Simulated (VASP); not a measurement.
# XPS shifts in AlPt9, part 3 of 3

Wanted: the chemical shifts that photoemission would resolve in AlPt9.

VASP 6.6.1, plane waves and PAW; the level of theory is named at each step.

So far. Step 2 (Relaxation): The forces on the free atoms are under 0.05 eV/Å.

## (4) Core hole, atom Pt5

This step: final-state core hole with the electron kept at the Fermi level, PBE; plane waves and PAW (Pt, Al, Pt) (VASP 6.6.1).

System of this step: AlPt9. The cell holds 20 atoms: 18 Pt and 2 Al. Its edges and angles: a = 5.614 Å, b = 5.614 Å, c = 21.940 Å, α = 90.0°, β = 90.0°, γ = 90.0°. It derives from Pt. Al replaces host atoms (quarter in the top layer, both faces). Vacuum lies along c.

A core electron of Pt5 (4f) is moved to the Fermi level; this atom comes first in POSCAR as a species of its own.

The input, INCAR:

```
SYSTEM = AlPt9
PREC = Normal
ENCUT = 330
EDIFF = 1E-05
NELM = 120
ISMEAR = 0
SIGMA = 0.1
LREAL = Auto
ALGO = Fast
GGA = PE
NBANDS = 115
LASPH = .TRUE.
LWAVE = .FALSE.
LCHARG = .FALSE.
KPAR = 2
NCORE = 4
ICORELEVEL = 2
CLNT = 1
CLN = 4
CLL = 3
CLZ = 1
ISIF = 0
```

The input, POSCAR:

```
AlPt9
1.0
    5.6144278426      0.0000000000      0.0000000000
    0.0000000000      5.6144278426      0.0000000000
    0.0000000000      0.0000000000     21.9400000000
Pt Al Pt
1 2 17
Direct
    0.5000000000      0.5000000000      0.6801440406
    0.0000000000      0.0000000000      0.6719733413
    0.0000000000      0.0000000000      0.3280266587
    0.5000000000      0.0000000000      0.6788713787
    0.0000000000      0.5000000000      0.6788713787
    0.2483699261      0.2483699261      0.5911670287
    0.7516300739      0.2483699261      0.5911670287
    0.2483699261      0.7516300739      0.5911670287
    0.7516300739      0.7516300739      0.5911670287
    0.0000000000      0.0000000000      0.5000000000
    0.5000000000      0.0000000000      0.5000000000
    0.0000000000      0.5000000000      0.5000000000
    0.5000000000      0.5000000000      0.5000000000
    0.2483699261      0.2483699261      0.4088329713
    0.7516300739      0.2483699261      0.4088329713
    0.2483699261      0.7516300739      0.4088329713
    0.7516300739      0.7516300739      0.4088329713
    0.5000000000      0.0000000000      0.3211286213
    0.0000000000      0.5000000000      0.3211286213
    0.5000000000      0.5000000000      0.3198559594
```

The input, KPOINTS:

```
Automatic mesh
0
Gamma
4 4 1
0 0 0
```

Potentials, in the order of the species: Pt, Al and Pt (PBE family, release 64).

Run with:

```sh
mpirun -np 8 vasp_std
```

Log:

```text
[banner, memory and clock lines left out]
running    8 mpi-ranks, on    1 nodes
 distrk:  each k-point on    4 cores,    2 groups
 distr:  one band on    4 cores,    1 groups

 POSCAR found type information on POSCAR PtAlPt
 POSCAR found :  3 types and      20 ions
 LDA part: xc-table for (Slater+PW92), standard interpolation
 POSCAR, INCAR and KPOINTS ok, starting setup
 FFT: planning ... GRIDC
 FFT: planning ... GRID_SOFT
 FFT: planning ... GRID
 WAVECAR not read
 entering main loop
       N       E                     dE             d eps       ncg     rms          rms(c)
DAV:   1     0.871267684912E+03    0.87127E+03   -0.66077E+04  1396   0.981E+02
DAV:   2    -0.175516762240E+03   -0.10468E+04   -0.96180E+03  1661   0.245E+02
DAV:   3    -0.244053719859E+03   -0.68537E+02   -0.63286E+02  1664   0.586E+01
DAV:   4    -0.246455579663E+03   -0.24019E+01   -0.23511E+01  1789   0.105E+01
DAV:   5    -0.246521322913E+03   -0.65743E-01   -0.65461E-01  1728   0.176E+00    0.766E+01
RMM:   6    -0.244452285337E+03    0.20690E+01   -0.37064E+01  1467   0.167E+01    0.406E+01
RMM:   7    -0.312578805321E+03   -0.68127E+02   -0.12178E+02  1805   0.202E+01    0.675E+01
RMM:   8    -0.260404278870E+03    0.52175E+02   -0.25092E+01  1494   0.111E+01    0.376E+01
RMM:   9    -0.246573979933E+03    0.13830E+02   -0.29977E+01  1581   0.127E+01    0.268E+01
RMM:  10    -0.240585364075E+03    0.59886E+01   -0.15217E+01  1524   0.820E+00    0.212E+01
RMM:  11    -0.235950879011E+03    0.46345E+01   -0.53155E+00  1407   0.611E+00    0.668E+00
RMM:  12    -0.235678067991E+03    0.27281E+00   -0.82468E-01  1476   0.190E+00    0.563E+00
RMM:  13    -0.235831842362E+03   -0.15377E+00   -0.38212E-01  1453   0.159E+00    0.491E+00
RMM:  14    -0.235621291570E+03    0.21055E+00   -0.25642E-01  1472   0.119E+00    0.324E+00
RMM:  15    -0.235599240288E+03    0.22051E-01   -0.25916E-01  1497   0.107E+00    0.273E+00
RMM:  16    -0.235554642894E+03    0.44597E-01   -0.62964E-02  1442   0.615E-01    0.108E+00
RMM:  17    -0.235553889284E+03    0.75361E-03   -0.25004E-02  1502   0.361E-01    0.791E-01
RMM:  18    -0.235547743144E+03    0.61461E-02   -0.49300E-03  1529   0.157E-01    0.470E-01
RMM:  19    -0.235545000957E+03    0.27422E-02   -0.48311E-03  1526   0.140E-01    0.222E-01
RMM:  20    -0.235545023810E+03   -0.22852E-04   -0.10755E-03  1479   0.781E-02    0.192E-01
RMM:  21    -0.235544681193E+03    0.34262E-03   -0.56691E-04  1550   0.435E-02    0.118E-01
RMM:  22    -0.235544560943E+03    0.12025E-03   -0.24555E-04  1527   0.311E-02    0.682E-02
RMM:  23    -0.235544570472E+03   -0.95286E-05   -0.17291E-04  1488   0.256E-02    0.233E-02
RMM:  24    -0.235544716367E+03   -0.14590E-03   -0.82631E-05  1334   0.169E-02    0.297E-02
RMM:  25    -0.235544861115E+03   -0.14475E-03   -0.37763E-05  1098   0.100E-02    0.388E-02
RMM:  26    -0.235545060969E+03   -0.19985E-03   -0.36503E-05  1075   0.123E-02    0.110E-02
RMM:  27    -0.235545131750E+03   -0.70780E-04   -0.79589E-06   871   0.561E-03    0.939E-03
RMM:  28    -0.235545210797E+03   -0.79047E-04   -0.40829E-06   835   0.421E-03    0.314E-03
RMM:  29    -0.235545241219E+03   -0.30423E-04   -0.13741E-06   435   0.240E-03    0.179E-03
RMM:  30    -0.235545267008E+03   -0.25789E-04   -0.12719E-06   471   0.243E-03    0.229E-03
RMM:  31    -0.235545272335E+03   -0.53273E-05   -0.46273E-07   260   0.194E-03
   1 F= -.23554527E+03 E0= -.23545572E+03  d E =-.179107E+00
```

Run time: 58 s. Hardware: 8 MPI ranks of AMD EPYC 7R43, shared host; peak memory 1.4 GiB; 7.6 min of CPU time.

OUTCAR, selected parts (step 4):

```text
 Subroutine GETGRP returns: Found  8 space group operations
 (whereof  8 operations were pure point group operations)

The static configuration has the point symmetry C_4v.

 Found      6 irreducible k-points:

   NELECT =     187.0000    total number of electrons

 the core state eigenenergies are
   1-  1s -78428.5515  2s -13798.4876  2p -11958.7009  3s  -3261.8357  3p  -2726.2443
       3d  -2146.8992  4s   -713.1136  4p   -536.2955  4d   -322.2448  4f    -84.3761
       5s   -102.3743  5p    -54.5463
   2-  1s  -1504.6776  2s   -101.6570  2p    -63.1280
   3-  1s  -1504.8040  2s   -101.7685  2p    -63.2403
   4-  1s -78395.6056  2s -13765.2149  2p -11925.4860  3s  -3229.0933  3p  -2693.5943
       3d  -2113.9609  4s   -689.4277  4p   -513.8741  4d   -300.9495  4f    -64.3648
       5s    -95.8935  5p    -50.0376
   5-  1s -78395.6056  2s -13765.2149  2p -11925.4860  3s  -3229.0933  3p  -2693.5943
       3d  -2113.9609  4s   -689.4277  4p   -513.8741  4d   -300.9495  4f    -64.3648
       5s    -95.8935  5p    -50.0376
   6-  1s -78396.4790  2s -13766.1215  2p -11926.3915  3s  -3229.9870  3p  -2694.4877
       3d  -2114.8586  4s   -690.3013  4p   -514.7461  4d   -301.8209  4f    -65.2325
       5s    -96.7177  5p    -50.8244
   7-  1s -78396.4790  2s -13766.1215  2p -11926.3915  3s  -3229.9870  3p  -2694.4877
       3d  -2114.8586  4s   -690.3013  4p   -514.7461  4d   -301.8209  4f    -65.2325
       5s    -96.7177  5p    -50.8244
   8-  1s -78396.4790  2s -13766.1215  2p -11926.3915  3s  -3229.9870  3p  -2694.4877
       3d  -2114.8586  4s   -690.3013  4p   -514.7461  4d   -301.8209  4f    -65.2325
       5s    -96.7177  5p    -50.8244
   9-  1s -78396.4790  2s -13766.1215  2p -11926.3915  3s  -3229.9870  3p  -2694.4877
       3d  -2114.8586  4s   -690.3013  4p   -514.7461  4d   -301.8209  4f    -65.2325
       5s    -96.7177  5p    -50.8244
  10-  1s -78396.6537  2s -13766.2929  2p -11926.5633  3s  -3230.1504  3p  -2694.6510
       3d  -2115.0230  4s   -690.4524  4p   -514.8959  4d   -301.9695  4f    -65.3784
       5s    -96.8387  5p    -50.9312
  11-  1s -78396.6745  2s -13766.3134  2p -11926.5840  3s  -3230.1660  3p  -2694.6665
       3d  -2115.0393  4s   -690.4609  4p   -514.9037  4d   -301.9767  4f    -65.3841
       5s    -96.8311  5p    -50.9178
  12-  1s -78396.6745  2s -13766.3134  2p -11926.5840  3s  -3230.1660  3p  -2694.6665
       3d  -2115.0393  4s   -690.4609  4p   -514.9037  4d   -301.9767  4f    -65.3841
       5s    -96.8311  5p    -50.9178
  13-  1s -78396.0667  2s -13765.7035  2p -11925.9733  3s  -3229.5789  3p  -2694.0797
       3d  -2114.4486  4s   -689.9078  4p   -514.3540  4d   -301.4299  4f    -64.8444
       5s    -96.3577  5p    -50.4792
  14-  1s -78396.6144  2s -13766.2576  2p -11926.5277  3s  -3230.1188  3p  -2694.6195
       3d  -2114.9911  4s   -690.4267  4p   -514.8708  4d   -301.9451  4f    -65.3554
       5s    -96.8280  5p    -50.9278
  15-  1s -78396.6144  2s -13766.2576  2p -11926.5277  3s  -3230.1188  3p  -2694.6195
[...]
3d  -2114.2811  4s   -689.7132  4p   -514.1566  4d   -301.2294  4f    -64.6381
       5s    -96.1029  5p    -50.2083

 E-fermi :   1.6859

 k-point     1 :       0.0000    0.0000    0.0000
  band No.  band energies     occupation
    ...
     87       1.5735      1.88796
     88       1.5735      1.88796
     89       1.6206      1.64380
     90       1.6777      1.09197
     91       1.7060      0.77601
     92       1.9184      0.00101
     93       1.9184      0.00101
     94       1.9568      0.00013
     95       2.0319      0.00000
     96       2.1703      0.00000
    ...

 k-point     2 :       0.2500    0.0000    0.0000
  band No.  band energies     occupation
    ...
     88       1.4993      1.99169
     89       1.5096      1.98735
     90       1.6084      1.72678
     91       1.6635      1.24851
     92       1.6876      0.98016
     93       1.7357      0.48094
     94       1.7492      0.37042
     95       1.7929      0.13023
     96       1.8492      0.02092
     97       1.9082      0.00166
    ...

 POSITION                                       TOTAL-FORCE (eV/Angst)
 -----------------------------------------------------------------------------------
      2.80721      2.80721     14.92236         0.000000      0.000000      1.307134
      0.00000      0.00000     14.74310         0.000000      0.000000     -0.065805
      0.00000      0.00000      7.19690         0.000000      0.000000      0.039828
      2.80721      0.00000     14.89444         0.000000      0.000000     -0.246866
      0.00000      2.80721     14.89444         0.000000      0.000000     -0.246866
      1.39446      1.39446     12.97020        -0.107822     -0.107822     -0.302561
      4.21997      1.39446     12.97020         0.107822     -0.107822     -0.302561
      1.39446      4.21997     12.97020        -0.107822      0.107822     -0.302561
      4.21997      4.21997     12.97020         0.107822      0.107822     -0.302561
      0.00000      0.00000     10.97000         0.000000      0.000000     -0.211625
      2.80721      0.00000     10.97000         0.000000      0.000000      0.038922
      0.00000      2.80721     10.97000         0.000000      0.000000      0.038922
      2.80721      2.80721     10.97000         0.000000      0.000000      0.055830
      1.39446      1.39446      8.96980         0.010126      0.010126      0.064382
      4.21997      1.39446      8.96980        -0.010126      0.010126      0.064382
      1.39446      4.21997      8.96980         0.010126     -0.010126      0.064382
      4.21997      4.21997      8.96980        -0.010126     -0.010126      0.064382
      2.80721      0.00000      7.04556         0.000000      0.000000      0.150228
      0.00000      2.80721      7.04556         0.000000      0.000000      0.150228
      2.80721      2.80721      7.01764         0.000000      0.000000     -0.057215
 -----------------------------------------------------------------------------------
    total drift:                                0.000000      0.000000      0.000252

  FREE ENERGIE OF THE ION-ELECTRON SYSTEM (eV)
  ---------------------------------------------------
  free  energy   TOTEN  =      -235.5452723350 eV

  energy  without entropy=     -235.3661650833  energy(sigma->0) =     -235.45571871

[... 6 parts as in an earlier step ...]

[... 5 further parts left out ...]
```

This run has no spin polarisation.

This step gave:

| Quantity | Value |
| --- | --- |
| free energy (TOTEN) | -235.5453 eV |
| energy at zero smearing | -235.4557 eV |
| Fermi energy | 1.686 eV |

This is the reference for holes on Pt.

## (5) Core hole, atom Pt4

The same hole on the next atom.

INCAR is that of step 4.

Edit POSCAR of step 4 so:

```diff
@@ -8,3 +8,3 @@
 Direct
-    0.5000000000      0.5000000000      0.6801440406
+    0.0000000000      0.5000000000      0.6788713787
     0.0000000000      0.0000000000      0.6719733413
@@ -12,3 +12,3 @@
     0.5000000000      0.0000000000      0.6788713787
-    0.0000000000      0.5000000000      0.6788713787
+    0.5000000000      0.5000000000      0.6801440406
     0.2483699261      0.2483699261      0.5911670287
```

KPOINTS is that of step 4.

Run with:

```sh
mpirun -np 8 vasp_std
```

Log:

```text
[... set-up lines as in an earlier step ...]
 entering main loop
       N       E                     dE             d eps       ncg     rms          rms(c)
DAV:   1     0.869917688380E+03    0.86992E+03   -0.66155E+04  2086   0.982E+02
DAV:   2    -0.176494072192E+03   -0.10464E+04   -0.97219E+03  2500   0.245E+02
DAV:   3    -0.243797995296E+03   -0.67304E+02   -0.62203E+02  2492   0.577E+01
DAV:   4    -0.246040965542E+03   -0.22430E+01   -0.21970E+01  2700   0.103E+01
[...]
RMM:  32    -0.235377464329E+03   -0.30366E-04   -0.11753E-06   662   0.229E-03    0.299E-03
RMM:  33    -0.235377476091E+03   -0.11762E-04   -0.58832E-07   471   0.197E-03    0.266E-03
RMM:  34    -0.235377479856E+03   -0.37654E-05   -0.26319E-07   353   0.184E-03
   1 F= -.23537748E+03 E0= -.23528369E+03  d E =-.187578E+00
```

The job ended after 92 s (8 MPI ranks; peak memory 1.4 GiB).

Parts of OUTCAR (step 5):

```text
 POSITION                                       TOTAL-FORCE (eV/Angst)
 -----------------------------------------------------------------------------------
      0.00000      2.80721     14.89444         0.000000      0.000000      1.173279
      0.00000      0.00000     14.74310         0.000000      0.000000     -0.386079
      0.00000      0.00000      7.19690         0.000000      0.000000      0.055599
      2.80721      0.00000     14.89444         0.000000      0.000000     -0.056742
      2.80721      2.80721     14.92236         0.000000      0.000000     -0.062166
      1.39446      1.39446     12.97020         0.150750     -0.135856     -0.239422
      4.21997      1.39446     12.97020        -0.150750     -0.135856     -0.239422
      1.39446      4.21997     12.97020         0.150750      0.135856     -0.239422
      4.21997      4.21997     12.97020        -0.150750      0.135856     -0.239422
      0.00000      0.00000     10.97000         0.000000      0.000000     -0.003075
      2.80721      0.00000     10.97000         0.000000      0.000000     -0.258672
      0.00000      2.80721     10.97000         0.000000      0.000000      0.080355
      2.80721      2.80721     10.97000         0.000000      0.000000      0.029676
      1.39446      1.39446      8.96980         0.046934      0.003584      0.035809
[...]
-----------------------------------------------------------------------------------
    total drift:                                0.000000      0.000000      0.001786

  FREE ENERGIE OF THE ION-ELECTRON SYSTEM (eV)
  ---------------------------------------------------
  free  energy   TOTEN  =      -235.3774798562 eV

  energy  without entropy=     -235.1899021075  energy(sigma->0) =     -235.28369098

[... 1 part as in an earlier step ...]

[... 2 further parts left out ...]
[key lines of the parts left out:]
E-fermi :   1.7030
```

Against the hole on Pt5 the energy differs by +0.17 eV.

## (6) Core hole, atom Pt6

The same hole on the next atom.

INCAR is that of step 5.

Edit POSCAR of step 5 so:

```diff
@@ -8,3 +8,3 @@
 Direct
-    0.0000000000      0.5000000000      0.6788713787
+    0.2483699261      0.2483699261      0.5911670287
     0.0000000000      0.0000000000      0.6719733413
@@ -12,4 +12,4 @@
     0.5000000000      0.0000000000      0.6788713787
+    0.0000000000      0.5000000000      0.6788713787
     0.5000000000      0.5000000000      0.6801440406
-    0.2483699261      0.2483699261      0.5911670287
     0.7516300739      0.2483699261      0.5911670287
```

KPOINTS is that of step 5.

Run with:

```sh
mpirun -np 8 vasp_std
```

Log:

```text
[... set-up lines as in an earlier step ...]
 entering main loop
       N       E                     dE             d eps       ncg     rms          rms(c)
DAV:   1     0.876489193350E+03    0.87649E+03   -0.65854E+04  1610   0.980E+02
DAV:   2    -0.172964485779E+03   -0.10495E+04   -0.96457E+03  1916   0.245E+02
DAV:   3    -0.242703774590E+03   -0.69739E+02   -0.64260E+02  1916   0.589E+01
DAV:   4    -0.245237499903E+03   -0.25337E+01   -0.24758E+01  2100   0.107E+01
[...]
RMM:  32    -0.234826817552E+03   -0.25088E-04   -0.11279E-06   597   0.255E-03    0.138E-03
RMM:  33    -0.234826837481E+03   -0.19929E-04   -0.73832E-07   506   0.218E-03    0.227E-03
RMM:  34    -0.234826843612E+03   -0.61310E-05   -0.21477E-07   261   0.170E-03
   1 F= -.23482684E+03 E0= -.23473275E+03  d E =-.188187E+00
```

Elapsed: 76 s, on 8 MPI ranks; peak memory 1.4 GiB.

OUTCAR, selected parts (step 6):

```text
 POSITION                                       TOTAL-FORCE (eV/Angst)
 -----------------------------------------------------------------------------------
      1.39446      1.39446     12.97020         0.108686      0.108686     -0.167403
      0.00000      0.00000     14.74310        -0.109999     -0.109999      0.113236
      0.00000      0.00000      7.19690        -0.017479     -0.017479      0.055592
      2.80721      0.00000     14.89444         0.126387     -0.138610      0.070435
      0.00000      2.80721     14.89444        -0.138610      0.126387      0.070435
      2.80721      2.80721     14.92236         0.114337      0.114337      0.195820
      4.21997      1.39446     12.97020        -0.029916      0.023778      0.013974
      1.39446      4.21997     12.97020         0.023778     -0.029916      0.013974
      4.21997      4.21997     12.97020        -0.039814     -0.039814     -0.043739
      0.00000      0.00000     10.97000        -0.128577     -0.128577     -0.160673
      2.80721      0.00000     10.97000         0.134022     -0.131637     -0.165724
      0.00000      2.80721     10.97000        -0.131637      0.134022     -0.165724
      2.80721      2.80721     10.97000         0.086780      0.086780     -0.079092
      1.39446      1.39446      8.96980         0.014624      0.014624      0.128346
[...]
-----------------------------------------------------------------------------------
    total drift:                               -0.000614     -0.000614      0.001175

  FREE ENERGIE OF THE ION-ELECTRON SYSTEM (eV)
  ---------------------------------------------------
  free  energy   TOTEN  =      -234.8268436124 eV

  energy  without entropy=     -234.6386565042  energy(sigma->0) =     -234.73275006

[... 1 part as in an earlier step ...]

[... 2 further parts left out ...]
[key lines of the parts left out:]
E-fermi :   1.6556
```

Against the hole on Pt5 the energy differs by +0.72 eV.

## (7) Summary

This step: core-level shifts, PBE; plane waves and PAW (VASP 6.6.1).

No new run; the numbers come from the runs before.

A positive shift is a higher binding energy. Cost is wall time times ranks on a shared host. Core-level shifts:

| atom | region | shell | Kohn-Sham level below the Fermi level (eV) | initial-state shift (eV) | final-state shift (eV) | shifts are from | cost (core minutes) |
| --- | --- | --- | --- | --- | --- | --- | --- |
| Pt5 | layer 1 | 4f | 66.3 | 0 | 0 | Pt5 | 7.73 |
| Pt4 | layer 1 | 4f | 66.28 | -0.0181 | 0.172 | Pt5 | 12.27 |
| Pt6 | layer 2 | 4f | 67.03 | 0.7229 | 0.723 | Pt5 | 10.13 |

## (8) Summary of results

| Property | Result |
| --- | --- |
| Pt4 4f (layer 1), from Pt5 | initial state -0.02 eV, final state +0.17 eV |
| Pt6 4f (layer 2), from Pt5 | initial state +0.72 eV, final state +0.72 eV |

**Reading.** Against Pt5, Pt4 is shifted by -0.02 eV in the initial state and by +0.17 eV with the hole; against Pt5, Pt6 is shifted by +0.72 eV in the initial state and by +0.72 eV with the hole (energies extrapolated to zero smearing). Only these atoms were given a hole, so other sites aren't ranked. The difference of the two pictures holds the screening of the hole, but also the cell's limits: holes repeat 5.6 Å apart, and the electron from the core stays in the cell, where it moves the Fermi energy by -0.02 to +0.03 eV, less than the shifts themselves. Cell size, mesh and smearing weren't varied between the hole runs, and no dipole correction was applied to the slab. On their mesh the free atoms carry forces of up to 0.13 eV/Å, since the relaxation used another. The other core electrons are frozen, spin-orbit splitting and multiplets are absent, and only shifts between atoms of one element are meaningful. Not tabulated here, as repeats of values shown or as unfit to read for their mesh, reference level or band range: core levels (core hole).

[Lines on the potential files, build, host, timing and source positions are cut from VASP's logs without a mark.]

[Logs are printed without paths, hosts, clocks, repeated set-up lines and the standing remarks that a program may print on its own settings, such as how far it seeks lower states.]

[Hosts, paths, dates, database ids (printed as entryN), source tags and the programs' standing remarks are cut or masked in the printed files.]
